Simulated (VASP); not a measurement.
Calculation: PBE GGA, VASP's PBE PAW potentials (set 64) (plane waves; VASP 6.6.1).

VASP ran on this input.

**KPOINTS**
```
Automatic mesh
0
gamma
1 1 1
```

INCAR:
```
LASPH = .TRUE.   # aspherical one-centre terms
LMAXMIX = 4
NELECT = 293.0
SIGMA = 0.05   # width (eV)
EDIFF = 1E-6   # SCF stop (eV)
LHYPERFINE = .TRUE.
NUPDOWN = 1
ALGO = Fast
LCHARG = .FALSE.
LORBIT = 11   # lm-projected
ISPIN = 2
ISMEAR = 0
LWAVE = .TRUE.
ISYM = 0
MAGMOM = 73*0.0137
NELMIN = 4
NELM = 100
PREC = Normal
LREAL = Auto
SYSTEM = Ga37N36
GGA = PE
ENCUT = 400   # plane-wave cut-off (eV)
```

POSCAR:
```
Ga37N36
1
    4.8683178924    -8.4321738171     0.0000000000
    4.8683178924     8.4321738171     0.0000000000
    0.0000000000     0.0000000000    10.5562839808
Ga N
37 36
Direct
  0.2206229333   0.1080530511   0.2448201250
  0.1089035752   0.2209929819   0.0006464292
  0.2156559627   0.0975695753   0.7609585114
  0.1071754649   0.2200541159   0.4880779832
  0.2207457923   0.4457436287   0.2449150299
  0.1089610942   0.5576361373   0.0014529728
  0.2158444281   0.4508637753   0.7611652451
  0.1100367742   0.5561049799   0.4988338016
  0.2219105510   0.7775212621   0.2509680288
  0.1088537174   0.8842793352   0.0014862543
  0.2227898628   0.7777878664   0.7491710243
  0.1099413946   0.8868279314   0.4987420628
  0.5564558016   0.1100910102   0.2477778081
  0.4454730917   0.2208515406   0.0009072063
  0.5606173298   0.1056160704   0.7523685382
  0.4461309918   0.2195467649   0.4876284740
  0.5581754548   0.4457325685   0.2449216308
  0.4455828197   0.5577952473   0.0008323540
  0.5680006514   0.4504106049   0.7613621463
  0.4460586976   0.5595798169   0.4879544347
  0.5563842257   0.7794980109   0.2478997268
  0.4438969014   0.8885540210   0.0004624382
  0.5606216927   0.7877332615   0.7523452577
  0.4446717448   0.8889073310   0.4995098478
  0.8873142144   0.1102893245   0.2479653148
  0.7780452969   0.2226283518   0.0005196964
  0.8790419456   0.1058716606   0.7524341025
  0.7776165917   0.2218251195   0.4995432389
  0.8889199237   0.4446700574   0.2510644660
  0.7821759056   0.5576295365   0.0015619039
  0.8882472241   0.4433469323   0.7492667061
  0.7787614322   0.5559783241   0.4989863194
  0.8888855645   0.7775577012   0.2510110584
  0.7780486521   0.8885645209   0.0005273502
  0.8882574521   0.7776950552   0.7492384796
  0.7775965176   0.8889310588   0.4995166547
  0.3336658788   0.3331291941   0.6275742825
  0.2173674709   0.1015882374   0.4299665900
  0.1100664134   0.2216316766   0.1877741763
  0.2209303617   0.1083993207   0.9448230939
  0.0941902998   0.2133932761   0.6896668529
  0.2174819767   0.4488153468   0.4300660086
  0.1093324944   0.5571438578   0.1872329541
  0.2210289295   0.4456017116   0.9449307396
  0.1094808227   0.5565274704   0.6878310392
  0.2224438411   0.7777229623   0.4386689105
  0.1092430848   0.8852616561   0.1872419161
  0.2227575528   0.7779111919   0.9367612049
  0.1093605741   0.8855911351   0.6877000390
  0.5574428833   0.1090779932   0.4347852568
  0.4448920728   0.2215181577   0.1880138292
  0.5565117280   0.1100723134   0.9399300385
  0.4525326867   0.2124661271   0.6890438343
  0.5640749742   0.4486587427   0.4301215701
  0.4449214477   0.5566144102   0.1879107093
  0.5580099621   0.4455222939   0.9452193529
  0.4527011540   0.5729491001   0.6892010848
  0.5573318331   0.7813722665   0.4349269431
  0.4429978857   0.8881274035   0.1874968004
  0.5565276565   0.7796583736   0.9399159189
  0.4440579431   0.8884346126   0.6875188676
  0.8853791570   0.1092905238   0.4350496614
  0.7785098576   0.2235368291   0.1875766305
  0.8869954603   0.1100833592   0.9399406756
  0.7779484065   0.2221850910   0.6875484153
  0.8884242382   0.4440435213   0.4387387020
  0.7810859124   0.5571834593   0.1872972471
  0.8886132906   0.4437749432   0.9368569920
  0.7799460446   0.5563993065   0.6879379204
  0.8884023662   0.7775634988   0.4386765211
  0.7784561189   0.8882449317   0.1875915942
  0.8885909138   0.7779366999   0.9368333555
  0.7779476320   0.8885694738   0.6874606495
```

POTCAR, in this order: Ga N (PBE.64 set). Program: vasp_gam. Read from the step before: WAVECAR.

Output

### OSZICAR
```
       N       E                     dE             d eps       ncg     rms          rms(c)
DAV:   1    -0.418779331504E+03   -0.41878E+03   -0.35745E-06   624   0.512E-03    0.134E-03
RMM:   2    -0.418779331414E+03    0.89924E-07   -0.80641E-07   466   0.212E-03    0.835E-04
RMM:   3    -0.418779331364E+03    0.50637E-07   -0.24920E-07   478   0.928E-04    0.314E-04
RMM:   4    -0.418779331368E+03   -0.44492E-08   -0.82439E-08   225   0.532E-04
   1 F= -.41877933E+03 E0= -.41877933E+03  d E =-.105456E-10  mag=     1.0000
```

File OUTCAR:
```
------------------------ aborting loop because EDIFF is reached ----------------------------------------
  FORCE on cell =-STRESS in cart. coord.  units (eV):
  Direction    XX          YY          ZZ          XY          YZ          ZX
  --------------------------------------------------------------------------------------
  Total       44.7495297     45.2147353     37.0747917      0.1821696     -0.0004145     -0.0167895
  in kB       82.7255224     83.5855174     68.5377373      0.3367650     -0.0007663     -0.0310376
  external PRESSURE =      78.2829257 kB  Pullay stress =       0.0000000 kB
  volume of cell :      866.68
      direct lattice vectors                 reciprocal lattice vectors
     4.868317892 -8.432173817  0.000000000     0.102704879 -0.059296690  0.000000000
     4.868317892  8.432173817  0.000000000     0.102704879  0.059296690  0.000000000
     0.000000000  0.000000000 10.556283981     0.000000000  0.000000000  0.094730305
 POSITION                                       TOTAL-FORCE (eV/Angst)
 -----------------------------------------------------------------------------------
      1.60010     -0.94921      2.58439         0.011751      0.005243      0.002672
      1.60604      0.94516      0.00682        -0.002802      0.002017      0.002409
      1.52488     -0.99572      8.03289         0.013546     -0.006378      0.004637
      1.59306      0.95181      5.15229         0.003216     -0.001599     -0.002735
      3.24468      1.89722      2.58539        -0.003795     -0.006831     -0.002811
      3.24521      3.78331      0.01534        -0.003698     -0.000182      0.004416
      3.24575      1.98172      8.03508         0.002285     -0.010575     -0.011236
      3.24299      3.76132      5.26583         0.001371      0.000344     -0.000649
      4.86555      4.68501      2.64929        -0.001963     -0.003362     -0.000888
      4.83489      6.53852      0.01569        -0.000787      0.002849     -0.003751
      4.87113      4.67984      7.90846         0.007769      0.002918      0.000555
      4.85259      6.55084      5.26486         0.000810     -0.006392     -0.004213
      3.24496     -3.76383      2.61561         0.005135     -0.001424      0.000398
      3.24388     -1.89405      0.00958         0.000351      0.007018     -0.003661
      3.24344     -3.83665      7.94222        -0.003440      0.002376     -0.003732
      3.24073     -1.91060      5.14754        -0.003220     -0.002776      0.007824
      4.88734     -0.94814      2.58546        -0.007174      0.001738      0.003969
      4.88476      0.94619      0.00879        -0.001664      0.001243      0.002225
      4.95795     -0.99154      8.03716         0.007357      0.007996     -0.018837
      4.89577      0.95723      5.15099         0.002010      0.001530      0.005878
      6.50350      1.88133      2.61690         0.001232     -0.004516      0.000767
      6.48679      3.74943      0.00488        -0.000042     -0.001894      0.000073
      6.56422      1.91504      7.94197         0.004851      0.006482      0.000492
      6.49229      3.74587      5.27297         0.002110     -0.001420      0.012838
      4.85665     -6.55201      2.61759         0.000165      0.003471      0.002109
      4.87160     -4.68337      0.00549        -0.000948     -0.000456      0.002876
      4.79487     -6.51951      7.94291         0.000542      0.004892     -0.001844
      4.86560     -4.68653      5.27332         0.002253      0.003545      0.000880
      6.49234     -3.74599      2.65031        -0.006545     -0.003396     -0.008449
      6.52260     -1.89341      0.01649        -0.000773     -0.001026      0.001342
      6.48262     -3.75148      7.90947         0.004976      0.001382      0.007960
      6.49794     -1.87855      5.26744         0.006779      0.011207     -0.009941
      8.11278     -0.93874      2.64974        -0.007858     -0.003705     -0.001511
      8.11360      0.93189      0.00557        -0.000111      0.004481      0.001551
      8.11039     -0.93228      7.90917         0.004901      0.002952      0.006106
      8.11319      0.93879      5.27304        -0.000145      0.007545     -0.008708
      3.24617     -0.00453      6.62485        -0.002376      0.010015      0.009386
      1.55278     -0.97627      4.53885         0.002474      0.003413      0.003613
      1.61481      0.94074      1.98220        -0.001550     -0.001579     -0.003780
      1.60328     -0.94888      9.97382        -0.002545     -0.002936      0.000144
      1.49741      1.00514      7.28032         0.010321     -0.004100      0.010552
      3.24375      1.95064      4.53990        -0.006365     -0.005758      0.000526
      3.24462      3.77602      1.97648        -0.001881      0.001320     -0.008576
      3.24537      1.89364      9.97496         0.001000     -0.000825      0.001914
      3.24234      3.76958      7.26094        -0.002248     -0.012754     -0.003207
      4.86913      4.68221      4.63071         0.004831     -0.003141     -0.006084
      4.84157      6.54352      1.97658        -0.004029     -0.002522     -0.012568
      4.87157      4.68115      9.88872        -0.010374      0.006723      0.015708
      4.84374      6.54531      7.25956         0.010025      0.003689      0.000244
      3.24484     -3.78069      4.58972        -0.001713      0.005202      0.005510
      3.24430     -1.88353      1.98473        -0.002285     -0.001772     -0.009829
      3.24514     -3.76445      9.92217         0.002497      0.003982     -0.001139
      3.23743     -2.02428      7.27374         0.002060      0.002009      0.018563
      4.93031     -0.97321      4.54049        -0.003016      0.000457      0.000472
      4.87579      0.94181      1.98364         0.003279      0.002683     -0.002634
      4.88551     -0.94852      9.97800         0.003294      0.001941     -0.010007
      4.99319      1.01395      7.27540        -0.017686     -0.008587      0.010071
      6.51724      1.88915      4.59121         0.003068     -0.004800     -0.002682
      6.48034      3.75341      1.97927        -0.002714     -0.006521     -0.002055
      6.50498      1.88148      9.92202        -0.002181     -0.010696     -0.001250
      6.48700      3.74706      7.25764        -0.010261      0.008554     -0.010505
      4.84237     -6.54411      4.59251        -0.005641     -0.004983     -0.000319
      4.87828     -4.67963      1.98011         0.000356     -0.001890     -0.000849
      4.85410     -6.55106      9.92228        -0.000796     -0.006568     -0.001443
      4.86897     -4.68629      7.25796         0.008616      0.003141     -0.007422
      6.48688     -3.74710      4.63145        -0.006858     -0.008179     -0.002103
      6.51512     -1.88798      1.97716        -0.000164      0.002821     -0.006344
      6.48649     -3.75095      9.88973         0.009543      0.007882      0.012578
      6.50575     -1.88498      7.26207        -0.005212      0.002549      0.000541
      8.11045     -0.93461      4.63079        -0.002778      0.009263     -0.002057
      8.11403      0.92576      1.98027        -0.002164      0.003362     -0.000653
      8.11319     -0.93306      9.88948        -0.007978     -0.010704      0.013151
      8.11314      0.93278      7.25703         0.003008     -0.005987      0.003525
 -----------------------------------------------------------------------------------
    total drift:                               -0.033079     -0.036403     -0.040552
  FREE ENERGIE OF THE ION-ELECTRON SYSTEM (eV)
  ---------------------------------------------------
  free  energy   TOTEN  =      -418.7793313681 eV

  energy  without entropy=     -418.7793313681  energy(sigma->0) =     -418.77933137

 total charge

# of ion       s       p       d       tot
------------------------------------------
    1        1.006   1.378   0.374   2.758
    2        1.009   1.357   0.364   2.730
    3        1.027   1.315   0.329   2.671
    4        0.997   1.314   0.353   2.664
    5        1.006   1.378   0.374   2.757
    6        1.011   1.380   0.372   2.762
    7        1.027   1.315   0.329   2.670
    8        1.012   1.379   0.372   2.763
    9        1.007   1.364   0.365   2.737
   10        1.011   1.380   0.372   2.763
   11        1.007   1.371   0.368   2.747
...
```
(Selected blocks of OUTCAR.)

**OUTCAR**
```
 val. band max:        5.6560864457   @ k =   0.0000   0.0000   0.0000

 cond. band min:       6.0368271501   @ k =   0.0000   0.0000   0.0000


 Fermi energy:         5.8856889779

 spin component 1

 k-point     1 :       0.0000    0.0000    0.0000
  band No.  band energies     occupation
      1     -12.8721      1.00000
      2     -12.0130      1.00000
      3     -11.9743      1.00000
      4     -11.6037      1.00000
      5     -11.5855      1.00000
      6     -11.5842      1.00000
      7     -11.5686      1.00000
      8     -11.5538      1.00000
      9     -11.5533      1.00000
     10     -10.9749      1.00000
     11     -10.9106      1.00000
     12     -10.9091      1.00000
     13     -10.9090      1.00000
     14     -10.9007      1.00000
     15     -10.8975      1.00000
     16     -10.8967      1.00000
     17     -10.8826      1.00000
     18     -10.8817      1.00000
     19     -10.8624      1.00000
     20     -10.8623      1.00000
     21     -10.8342      1.00000
     22     -10.6382      1.00000
     23     -10.2036      1.00000
     24     -10.2017      1.00000
     25     -10.1540      1.00000
     26     -10.1529      1.00000
     27     -10.1164      1.00000
     28     -10.1155      1.00000
     29     -10.0818      1.00000
     30     -10.0806      1.00000
     31     -10.0355      1.00000
     32     -10.0070      1.00000
     33     -10.0067      1.00000
     34      -9.9743      1.00000
     35      -9.9684      1.00000
     36      -9.9674      1.00000
     37      -4.2910      1.00000
     38      -3.8723      1.00000
     39      -3.3764      1.00000
     40      -3.3722      1.00000
     41      -3.2740      1.00000
     42      -3.2736      1.00000
     43      -3.1427      1.00000
     44      -3.0769      1.00000
     45      -3.0765      1.00000
     46      -3.0722      1.00000
     47      -3.0325      1.00000
     48      -3.0292      1.00000
     49      -2.8355      1.00000
...
```

At this cut-off the stress carries a Pulay error, which pulls relaxed volumes low. The cell is charged, with a uniform compensating background, which also shifts the total energy and the pressure.  The supercell is sampled at Γ alone, which is coarse: total energies, pressure and levels can be off, energies of defects by several tenths of an eV.

The cell is a supercell with a defect, built from GaN (wurtzite): Ga_i, charge -2. Ga_i is a donor, so this charge state is hypothetical: the extra electrons fill levels above GaN's valence band, and the printed "val. band max" and "cond. band min" are the highest filled and lowest empty levels of this cell, not the band edges of GaN.
